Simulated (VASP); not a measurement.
Method: PBE GGA, VASP's PBE PAW potentials (set 64) (plane waves; VASP 6.6.1).

Input for VASP

File POSCAR:
```
C
1
    2.1816330000     0.0000000000     0.0000000000
   -1.0908160000     1.8893490000     0.0000000000
    0.0000000000     0.0000000000     3.5420850000
C
2
Direct
  0.2940970000   0.6451370000   0.2509280000
  0.7059030000   0.3548630000   0.7490720000
```

INCAR:
```
# general
SYSTEM  =  C
PREC    =  Accurate
ENCUT   =  400
LREAL   =  .False.
LASPH   =  .True.   # aspherical one-centre terms

# electronic loop
EDIFF   =  1E-6   # SCF stop (eV)
NELM    =  100   # most electronic steps
ALGO    =  Normal   # blocked Davidson

# smearing
ISMEAR  =  0
SIGMA   =  0.05

# functional
GGA     =  PE   # PBE

# ions
ISIF    =  2   # forces and stress, cell fixed

# output
LWAVE   =  .False.
LCHARG  =  .False.
```

### KPOINTS
```
K-points
0
Gamma
  14 14 8
```

POTCAR, in this order: C (PBE.64 set). Program: vasp_std.

What VASP printed:

File OUTCAR:
```
 ion  position               nearest neighbor table
   1  0.294  0.645  0.251-
   2  0.706  0.355  0.749-
  LATTYP: Found a hexagonal cell.
 ALAT       =     2.1816330000
 C/A-ratio  =     1.6235934275
 Subroutine PRICEL returns:
 Original cell was already a primitive cell.
 Subroutine GETGRP returns: Found  2 space group operations
The static configuration has the point symmetry S_2 .
The dynamic configuration has the point symmetry S_2 .
 Subroutine INISYM returns: Found  2 space group operations
 Subroutine IBZKPT returns following result:
 Found    788 irreducible k-points:

 Following reciprocal coordinates:
            Coordinates               Weight
  0.000000  0.000000  0.000000      1.000000
  0.071429  0.000000  0.000000      2.000000
  0.000000  0.071429  0.000000      2.000000
 -0.071429  0.071429  0.000000      2.000000
  0.142857  0.000000  0.000000      2.000000
  0.000000  0.142857  0.000000      2.000000
 -0.142857  0.142857  0.000000      2.000000
  0.214286 -0.000000  0.000000      2.000000
...
```

**OSZICAR**
```
       N       E                     dE             d eps       ncg     rms          rms(c)
DAV:   1     0.118131699051E+01    0.11813E+01   -0.38847E+03 13440   0.749E+02
DAV:   2    -0.943012471271E+01   -0.10611E+02   -0.10034E+02 20136   0.779E+01
DAV:   3    -0.951261996961E+01   -0.82495E-01   -0.82020E-01 12648   0.897E+00
DAV:   4    -0.951275723562E+01   -0.13727E-03   -0.13726E-03 12688   0.335E-01
DAV:   5    -0.951275759679E+01   -0.36117E-06   -0.36123E-06 12608   0.158E-02    0.130E+00
DAV:   6    -0.951127695981E+01    0.14806E-02   -0.39870E-03 12608   0.516E-01    0.743E-01
DAV:   7    -0.951176866527E+01   -0.49171E-03   -0.59066E-03 12616   0.637E-01    0.597E-02
DAV:   8    -0.951182831378E+01   -0.59649E-04   -0.88637E-05 12608   0.936E-02    0.684E-03
DAV:   9    -0.951182925123E+01   -0.93744E-06   -0.96971E-07  6992   0.970E-03
   1 F= -.95118293E+01 E0= -.95113182E+01  d E =-.102205E-02
```

### OUTCAR
```
------------------------ aborting loop because EDIFF is reached ----------------------------------------
  FORCE on cell =-STRESS in cart. coord.  units (eV):
  Direction    XX          YY          ZZ          XY          YZ          ZX
  --------------------------------------------------------------------------------------
  Total       -1.2529640     -1.0936072     -0.5833527     -0.1292580      0.0050435      0.0094009
  in kB     -137.4979741   -120.0104573    -64.0160558    -14.1845361      0.5534652      1.0316400
  external PRESSURE =    -107.1748291 kB  Pullay stress =       0.0000000 kB
  volume of cell :       14.60
      direct lattice vectors                 reciprocal lattice vectors
     2.181633000  0.000000000  0.000000000     0.458372238  0.264641298  0.000000000
    -1.090816000  1.889349000  0.000000000     0.000000000  0.529282838  0.000000000
     0.000000000  0.000000000  3.542085000     0.000000000  0.000000000  0.282319594
 POSITION                                       TOTAL-FORCE (eV/Angst)
 -----------------------------------------------------------------------------------
     -0.06211      1.21889      0.88881        -0.855133     -0.514515      0.061834
      1.15293      0.67046      2.65328         0.855133      0.514515     -0.061834
 -----------------------------------------------------------------------------------
    total drift:                               -0.000000      0.000000     -0.000000
  FREE ENERGIE OF THE ION-ELECTRON SYSTEM (eV)
  ---------------------------------------------------
  free  energy   TOTEN  =        -9.5118292512 eV

  energy  without entropy=       -9.5108071980  energy(sigma->0) =       -9.51131822
```
(Selected blocks of OUTCAR.)

At this cut-off the stress carries a Pulay error, which pulls relaxed volumes low.

The structure was generated: C was put into an ordered model structure, which need not be its known phase. The cell was not relaxed at this level, atoms are displaced from their ideal sites.
